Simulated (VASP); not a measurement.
# TiS2 in VASP: a series of runs, part 2 of 2

VASP 6.6.1. The steps go on from the part before.

### 4 Single point, PBE+D3(BJ) (layers slid over each other, then relaxed in part)

Contents of INCAR:

```
ALGO     = Normal         # electronic algorithm
DIPOL    = 0.5 0.5 0.386
EDIFF    = 1E-6           # SCF threshold, eV
ENCUT    = 400            # plane-wave cutoff, eV
GGA      = PE             # functional
GGA_COMPAT= False        
IDIPOL   = 3            
ISIF     = 2              # what is computed and relaxed
ISMEAR   = 0              # smearing method
IVDW     = 12             # dispersion correction
LASPH    = True           # aspherical terms in the spheres
LCHARG   = False          # write CHGCAR
LDIPOL   = True         
LREAL    = False          # projectors in reciprocal space
LWAVE    = False          # write WAVECAR
NBANDS   = 33             # bands
NELM     = 120            # most SCF steps
NELMDL   = -8           
PREC     = Accurate       # precision mode
SIGMA    = 0.05           # smearing width, eV
```

Contents of KPOINTS:

```
k-points
0
Gamma
  9 9 1
```

Contents of POSCAR:

```
TiS2
1.0
    3.3063494837      0.0000000000      0.0000000000
   -1.6531747418      2.8633826467      0.0000000000
    0.0000000000      0.0000000000     23.5434107970
Ti S
2 4
Direct
    0.0000000000      0.0000000000      0.2554754091
    1.0000000000      1.5000000000      0.5168534003
    0.3333333333      0.6666666666      0.3192847845
    0.3333333333      0.6666666666      0.1911362818
    0.6666666667      0.8333333333      0.5811868594
    0.6666666667      0.8333333333      0.4530427077
```

Potentials or basis: VASP PAW PBE potentials, release 64 (Ti_sv, S).

The run is started by

```sh
> cat potpaw_PBE.64/Ti_sv/POTCAR potpaw_PBE.64/S/POTCAR > POTCAR
> mpirun -np 1 vasp_std > vasp.out
```

OUTCAR:

```text
EDIFF = 1E-6
   ENCUT = 400
   GGA = PE
   ISIF = 2
   ISMEAR = 0
   IVDW = 12
   LASPH = True
   LREAL = False
   NELM = 120
   NELMDL = -8
   PREC = Accurate
 IVDW          = 12

 ion  position               nearest neighbor table
   1  0.000  0.000  0.255-   3 2.43   3 2.43   3 2.43   4 2.44   4 2.44   4 2.44
   2  0.000  0.500  0.517-   6 2.43   6 2.43   6 2.43   5 2.44   5 2.44   5 2.44
   3  0.333  0.667  0.319-   1 2.43   1 2.43   1 2.43
   4  0.333  0.667  0.191-   1 2.44   1 2.44   1 2.44
   5  0.667  0.833  0.581-   2 2.44   2 2.44   2 2.44
   6  0.667  0.833  0.453-   2 2.43   2 2.43   2 2.43

  LATTYP: Found a hexagonal cell.
 ALAT       =     3.3063494837
 C/A-ratio  =     7.1206661344

  Lattice vectors:

 A1 = (   3.3063494837,   0.0000000000,   0.0000000000)
 A2 = (  -1.6531747418,   2.8633826467,   0.0000000000)
 A3 = (   0.0000000000,   0.0000000000,  23.5434107970)

Analysis of symmetry for initial positions (statically):
=====================================================================
 Subroutine PRICEL returns:
 Original cell was already a primitive cell.

 Routine SETGRP: Setting up the symmetry group for a
[... 193 lines left out ...]
      3     -33.7259      2.00000
      4     -33.7214      2.00000
      5     -33.7165      2.00000
      6     -33.7120      2.00000
[... 853 lines left out ...]
     32       2.9841      0.00000
     33       3.6187      0.00000

 [... further k-points ...]

------------------------ aborting loop because EDIFF is reached ----------------------------------------

 vacuum level on the upper side and lower side of the slab       (xc-potential included)        -0.150        -0.172

 Edisp (eV)   -1.96689

 E8    (eV) :    -0.8223

  FORCE on cell =-STRESS in cart. coord.  units (eV):
  Direction    XX          YY          ZZ          XY          YZ          ZX
  --------------------------------------------------------------------------------------
  -------------------------------------------------------------------------------------
  Total      -0.29677    -0.35071    -0.15944     0.04671     0.01909     0.03306
  in kB      -2.13322    -2.52090    -1.14605     0.33575     0.13720     0.23763
  external pressure =       -1.93 kB  Pullay stress =        0.00 kB

 VOLUME and BASIS-vectors are now :
 -----------------------------------------------------------------------------
  energy-cutoff  :      400.00
  volume of cell :      222.89
      direct lattice vectors                 reciprocal lattice vectors
     3.306349484  0.000000000  0.000000000     0.302448366  0.174618646  0.000000000
    -1.653174742  2.863382647  0.000000000     0.000000000  0.349237291  0.000000000
     0.000000000  0.000000000 23.543410797     0.000000000  0.000000000  0.042474729

 POSITION                                       TOTAL-FORCE (eV/Angst)
 -----------------------------------------------------------------------------------
      0.00000      0.00000      6.01476        -0.002694     -0.001555     -0.000832
     -0.82659      1.43169     12.16849         0.002694      0.001555      0.000832
      0.00000      1.90892      7.51705        -0.069749     -0.040269      0.007079
      0.00000      1.90892      4.50000         0.022092      0.012755     -0.007181
      0.82659      2.38615     13.68312        -0.022092     -0.012755      0.007181
      0.82659      2.38615     10.66617         0.069749      0.040269     -0.007079
 -----------------------------------------------------------------------------------
    total drift:                               -0.000047     -0.000027      0.160214

  FREE ENERGIE OF THE ION-ELECTRON SYSTEM (eV)
  ---------------------------------------------------
  free  energy   TOTEN  =       -40.9404560013 eV

  energy  without entropy=      -40.9404560008  energy(sigma->0) =      -40.94045600

 vacuum level on the upper side and lower side of the slab         5.772         5.750
```

OSZICAR:

```text
N       E                     dE             d eps       ncg     rms          rms(c)
DAV:   1     0.439353441681E+03    0.43935E+03   -0.20190E+04  1874   0.110E+03
DAV:   2     0.164030260711E+02   -0.42295E+03   -0.40474E+03  1963   0.336E+02
DAV:   3    -0.394372393814E+02   -0.55840E+02   -0.54184E+02  2571   0.113E+02
[... 21 lines left out ...]
DAV:  25    -0.389735325964E+02   -0.25034E-04   -0.87706E-07  1396   0.581E-03    0.450E-03
DAV:  26    -0.389735554427E+02   -0.22846E-04   -0.17094E-06  1588   0.692E-03    0.142E-03
DAV:  27    -0.389735608332E+02   -0.53905E-05   -0.43712E-07  1307   0.278E-03    0.989E-04
DAV:  28    -0.389735623072E+02   -0.14740E-05   -0.10540E-07  1108   0.145E-03    0.403E-04
DAV:  29    -0.389735627415E+02   -0.43432E-06   -0.42019E-08  1018   0.776E-04
   1 F= -.40940456E+02 E0= -.40940456E+02  d E =-.514298E-09
```

It took 7.3 min on 1 thread of Intel Xeon 8259CL, shared host; peak memory 0.35 GiB.

Results:

```
Free energy                : -40.9405 eV
Largest force              : 0.081 eV/Å
Band gap on the k mesh     : 0.39 eV (least direct gap 0.76 eV)
Dispersion energy per atom : -0.328 eV
```

Forces in eV/Å, atoms in the order of the input:
```
Ti  -0.003 -0.002 -0.001
Ti   0.003  0.002  0.001
S   -0.070 -0.040  0.007
S    0.022  0.013 -0.007
S   -0.022 -0.013  0.007
S    0.070  0.040 -0.007
```

Caveat: the cell differs from its parent crystal (layers slid over each other, then relaxed in part).

### 5 The runs side by side

```tsv
cell	gap on the mesh (eV)	largest force (eV/Å)
as given, atomic positions A	0.34	0.02
as given, atomic positions B	0.35	0.10
as given, atomic positions C	0.39	0.08
```

Alike in all rows: task single point; level PBE+D3(BJ); potentials or basis VASP PAW PBE potentials, release 64 (Ti_sv, S); no spin polarisation; k mesh 9 × 9 × 1; cutoff (eV) 400; smearing gaussian 0.05 eV.

Absolute energies hang on the potentials; compare differences alone.
